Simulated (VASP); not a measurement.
Output of a VASP run:

### OSZICAR
```
...
DAV:   4    -0.337219107020E+02    0.23827E-04   -0.66428E-05   520   0.358E-02    0.294E-02
DAV:   5    -0.337219027154E+02    0.79866E-05   -0.45118E-05   464   0.263E-02
   2 F= -.33721903E+02 E0= -.33721903E+02  d E =-.812790E-02
       N       E                     dE             d eps       ncg     rms          rms(c)
DAV:   1    -0.337246751171E+02   -0.27644E-02   -0.52703E+00   456   0.766E+00    0.626E-01
DAV:   2    -0.337350641035E+02   -0.10389E-01   -0.14641E-01   526   0.149E+00    0.273E-01
DAV:   3    -0.337353370210E+02   -0.27292E-03   -0.86066E-03   688   0.289E-01    0.166E-01
DAV:   4    -0.337352507553E+02    0.86266E-04   -0.64886E-04   536   0.113E-01    0.862E-02
DAV:   5    -0.337353193646E+02   -0.68609E-04   -0.43958E-04   596   0.795E-02    0.233E-02
DAV:   6    -0.337353760203E+02   -0.56656E-04   -0.10825E-04   450   0.314E-02    0.226E-02
DAV:   7    -0.337353940075E+02   -0.17987E-04   -0.64864E-06   332   0.972E-03    0.173E-02
DAV:   8    -0.337354694643E+02   -0.75457E-04   -0.26624E-05   372   0.169E-02    0.987E-03
DAV:   9    -0.337354893037E+02   -0.19839E-04   -0.28736E-06   338   0.618E-03    0.350E-03
DAV:  10    -0.337355392885E+02   -0.49985E-04   -0.12116E-05   348   0.722E-03    0.407E-03
DAV:  11    -0.337355642281E+02   -0.24940E-04   -0.38057E-06   350   0.417E-03    0.248E-03
DAV:  12    -0.337355806902E+02   -0.16462E-04   -0.38394E-06   350   0.345E-03    0.160E-03
DAV:  13    -0.337355868090E+02   -0.61188E-05   -0.11300E-06   326   0.214E-03
   3 F= -.33735587E+02 E0= -.33735587E+02  d E =-.218120E-01
       N       E                     dE             d eps       ncg     rms          rms(c)
DAV:   1    -0.337353533990E+02    0.22729E-03   -0.51243E-01   456   0.242E+00    0.194E-01
DAV:   2    -0.337363455086E+02   -0.99211E-03   -0.14433E-02   520   0.470E-01    0.855E-02
DAV:   3    -0.337363595601E+02   -0.14051E-04   -0.84934E-04   688   0.910E-02    0.517E-02
DAV:   4    -0.337363359889E+02    0.23571E-04   -0.63853E-05   512   0.370E-02    0.262E-02
DAV:   5    -0.337363313735E+02    0.46154E-05   -0.37740E-05   456   0.237E-02
   4 F= -.33736331E+02 E0= -.33736331E+02  d E =-.225566E-01
       N       E                     dE             d eps       ncg     rms          rms(c)
DAV:   1    -0.337374730928E+02   -0.11371E-02   -0.22721E-01   456   0.176E+00    0.128E-01
DAV:   2    -0.337380091341E+02   -0.53604E-03   -0.67440E-03   526   0.335E-01    0.626E-02
DAV:   3    -0.337380381879E+02   -0.29054E-04   -0.34413E-04   720   0.596E-02    0.400E-02
DAV:   4    -0.337380385177E+02   -0.32980E-06   -0.12232E-05   338   0.194E-02
   5 F= -.33738039E+02 E0= -.33738039E+02  d E =-.170714E-02
       N       E                     dE             d eps       ncg     rms          rms(c)
DAV:   1    -0.337352792350E+02    0.27590E-02   -0.20425E+00   456   0.528E+00    0.388E-01
DAV:   2    -0.337401433373E+02   -0.48641E-02   -0.60766E-02   532   0.100E+00    0.178E-01
DAV:   3    -0.337404119693E+02   -0.26863E-03   -0.30926E-03   720   0.179E-01    0.113E-01
DAV:   4    -0.337404095076E+02    0.24617E-05   -0.11356E-04   530   0.550E-02    0.578E-02
DAV:   5    -0.337404285584E+02   -0.19051E-04   -0.77521E-05   546   0.375E-02    0.112E-02
DAV:   6    -0.337404473502E+02   -0.18792E-04   -0.19656E-05   406   0.145E-02    0.852E-03
DAV:   7    -0.337404558386E+02   -0.84885E-05   -0.14381E-06   318   0.500E-03
   6 F= -.33740456E+02 E0= -.33740456E+02  d E =-.412447E-02
```

### OUTCAR
```
------------------------ aborting loop because EDIFF is reached ----------------------------------------
  FORCE on cell =-STRESS in cart. coord.  units (eV):
  Direction    XX          YY          ZZ          XY          YZ          ZX
  --------------------------------------------------------------------------------------
  Total       -1.5569749     -1.5569749     -0.3398137      0.0000000      0.0000000      0.0000000
  in kB       -3.3805579     -3.3805579     -0.7378153      0.0000000      0.0000000      0.0000000
  external PRESSURE =      -2.4996437 kB  Pullay stress =       0.0000000 kB
  volume of cell :      737.91
      direct lattice vectors                 reciprocal lattice vectors
     5.012598660  0.000000000  0.000000000     0.199497320  0.000000000  0.000000000
     0.000000000  5.012598660  0.000000000     0.000000000  0.199497320  0.000000000
     0.000000000  0.000000000 29.368240669     0.000000000  0.000000000  0.034050388
 POSITION                                       TOTAL-FORCE (eV/Angst)
 -----------------------------------------------------------------------------------
      5.01260      2.50630      9.44959        -0.000000      0.000000      0.011386
      2.50630      5.01260     12.87405        -0.000000     -0.000000      0.026055
      5.01260      2.50630     16.49419        -0.000000      0.000000     -0.026055
      2.50630      0.00000     19.91865        -0.000000     -0.000000     -0.011386
      5.01260      2.50630     12.90954        -0.000000      0.000000      0.025739
      2.50630      0.00000      9.34360         0.000000      0.000000     -0.001537
      5.01260      2.50630     20.02464        -0.000000      0.000000      0.001537
      2.50630      0.00000     16.45870        -0.000000     -0.000000     -0.025739
 -----------------------------------------------------------------------------------
    total drift:                               -0.000000     -0.000000      0.000000
  FREE ENERGIE OF THE ION-ELECTRON SYSTEM (eV)
  ---------------------------------------------------
  free  energy   TOTEN  =       -33.7404558386 eV

  energy  without entropy=      -33.7404558386  energy(sigma->0) =      -33.74045584

 reached required accuracy - stopping structural energy minimisation
```
(Selected blocks of OUTCAR.)

File POSCAR:
```
BaTe(100) slab
1
    5.0125986601     0.0000000000     0.0000000000
    0.0000000000     5.0125986601    -0.0000000000
   -0.0000000000    -0.0000000000    29.3682406685
Ba Te
4 4
Direct
  0.0000000000   0.5000000000   0.3189660000
  0.5000000000   0.0000000000   0.4396550000
  0.0000000000   0.5000000000   0.5603450000
  0.5000000000   0.0000000000   0.6810340000
  0.0000000000   0.5000000000   0.4396550000
  0.5000000000   0.0000000000   0.3189660000
  0.0000000000   0.5000000000   0.6810340000
  0.5000000000   0.0000000000   0.5603450000
```

**Question.** Reconstruct the remaining input files.

**Answer.** Several could match; the one computed here: the input of the run itself, PBE GGA, plane waves, VASP's PBE PAW potentials (set 64).

**KPOINTS**
```
kpoints
0
Gamma
4 4 1
```

**INCAR**
```
SYSTEM = BaTe(100) slab
PREC = Normal
ENCUT = 400
EDIFF = 1E-5
NELM = 100
ALGO = Normal
LREAL = .FALSE.
LASPH = .TRUE.
ISMEAR = 0
SIGMA = 0.05
GGA = PE
LMAXMIX = 4
LWAVE = .TRUE.
LCHARG = .FALSE.
NELMIN = 4
LDIPOL = .TRUE.
IDIPOL = 3
DIPOL = 0.5 0.5 0.5
IBRION = 2
ISIF = 2
NSW = 50
EDIFFG = -0.03
```

POTCAR, in this order: Ba_sv Te (PBE.64 set). Program: vasp_std.

The cell is a thin slab with vacuum, built from BaTe (rock salt): (100) face.
